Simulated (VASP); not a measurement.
All values below come from PBE GGA, VASP's PBE PAW potentials (set 64) (plane waves; VASP 6.6.1).

VASP input:

**POSCAR**
```
SrCl2(110) slab
60.1116290
  0.0827932273   0.0000000000   0.0000000000
  0.0000000000   0.1170873128   0.0000000000
  0.0000000000   0.0000000000   0.4999999983
Sr Cl
6 12
Cart
  0.0000000000   0.0000000000   0.1507877670
  0.0413966136   0.0585436564   0.1849611579
  0.0000000000   0.0000000000   0.2305386983
  0.0413966136   0.0585436564   0.2694613000
  0.0000000000   0.0000000000   0.3150388404
  0.0413966136   0.0585436564   0.3492122313
  0.0413966136   0.0283062499   0.1449992987
  0.0000000000   0.0297123722   0.1884518402
  0.0000000000   0.0873749406   0.1884518402
  0.0413966136   0.0887810629   0.1449992987
  0.0413966136   0.0293300035   0.2287820566
  0.0827932273   0.0292136529   0.2712179417
  0.0000000000   0.0878736599   0.2712179417
  0.0413966136   0.0877573093   0.2287820566
  0.0413966136   0.0288312842   0.3115481582
  0.0000000000   0.0302374065   0.3550006997
  0.0000000000   0.0868499063   0.3550006997
  0.0413966136   0.0882560286   0.3115481582
```

**KPOINTS**
```
Automatic mesh
0
Gamma
4 3 1
0 0 0
```

**INCAR**
```
LDIPOL = .True.
SIGMA = 0.05
PREC = Normal
LWAVE = .False.
ALGO = Normal   # blocked Davidson
DIPOL = 0.5 0.5 0.5
EDIFF = 1E-6
NELMIN = 4
ENCUT = 400   # plane-wave cut-off (eV)
LREAL = Auto   # projection in real space or not
LASPH = .True.   # aspherical one-centre terms
LMAXMIX = 4   # l cut-off of mixed one-centre charges
LVHAR = .True.
NELM = 100   # most electronic steps
SYSTEM = SrCl2(110) slab
IDIPOL = 3
LCHARG = .False.
GGA = PE
ISMEAR = 0   # Gaussian
LORBIT = 11   # lm-projected
```

POTCAR, in this order: Sr_sv Cl (PBE.64 set). Program: vasp_std. Read from the step before: WAVECAR.

**Question.** What does the run give for the energy per atom (σ→0), band gap (on the k-mesh)?

**Answer.** 
The energy per atom (σ→0) is -4.200 eV/atom and the band gap (on the k-mesh) comes out as 4.59 eV.

### OSZICAR
```
       N       E                     dE             d eps       ncg     rms          rms(c)
DAV:   1    -0.755953637903E+02   -0.75595E+02   -0.31505E-05  1410   0.283E-02    0.855E-03
DAV:   2    -0.755953636565E+02    0.13380E-06   -0.14084E-05  1106   0.110E-02    0.720E-03
DAV:   3    -0.755953631773E+02    0.47925E-06   -0.10081E-06   760   0.387E-03    0.507E-03
DAV:   4    -0.755953626802E+02    0.49704E-06   -0.18467E-06   852   0.602E-03
   1 F= -.75595363E+02 E0= -.75595363E+02  d E =-.744470E-22
```

The cell is a thin slab with vacuum, built from SrCl2 (fluorite): (110) face.
